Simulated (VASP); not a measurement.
A convergence study with VASP on ZnSe (zinc blende): one setting is varied, all else stays as given below, so the limit is that of these other settings.

```
ZnSe
1.0
    0.00000     2.83500     2.83500
    2.83500     0.00000     2.83500
    2.83500     2.83500     0.00000
Zn Se
1 1
Direct
  0.00000   0.00000   0.00000
  0.25000   0.25000   0.25000
```

Calculation: LDA (Ceperley-Alder, Perdew-Zunger), VASP's LDA PAW potentials (set 64) (plane waves; VASP 6.6.1). The tightest run used: 550 eV cut-off, 13×13×13 Monkhorst-Pack mesh, Gaussian smearing of 0.050 eV, potentials Zn Se.

```json
[
 {"setting": "1×1×1 mesh", "E (eV/atom)": "3.3331", "pressure (GPa)": "44.19", "irreducible k-points": "1"},
 {"setting": "2×2×2 mesh", "E (eV/atom)": "-3.6418", "pressure (GPa)": "-2.78", "irreducible k-points": "2"},
 {"setting": "3×3×3 mesh", "E (eV/atom)": "-3.5233", "pressure (GPa)": "-1.84", "irreducible k-points": "4"},
 {"setting": "4×4×4 mesh", "E (eV/atom)": "-3.6749", "pressure (GPa)": "-3.16", "irreducible k-points": "10"},
 {"setting": "5×5×5 mesh", "E (eV/atom)": "-3.6643", "pressure (GPa)": "-3.09", "irreducible k-points": "10"}
]
```

### Question
These are the cheaper rows. Estimate the results at 13×13×13 mesh, and how far the last row shown lies from them.

### Answer

```json
[
 {"quantity": "E (eV/atom)", "tightest run": "-3.6751", "last row shown is off by": "0.0108"},
 {"quantity": "pressure (GPa)", "tightest run": "-3.17", "last row shown is off by": "0.09"}
]
```

The compound is ZnSe in the zinc blende structure. The cell was not relaxed at this level.
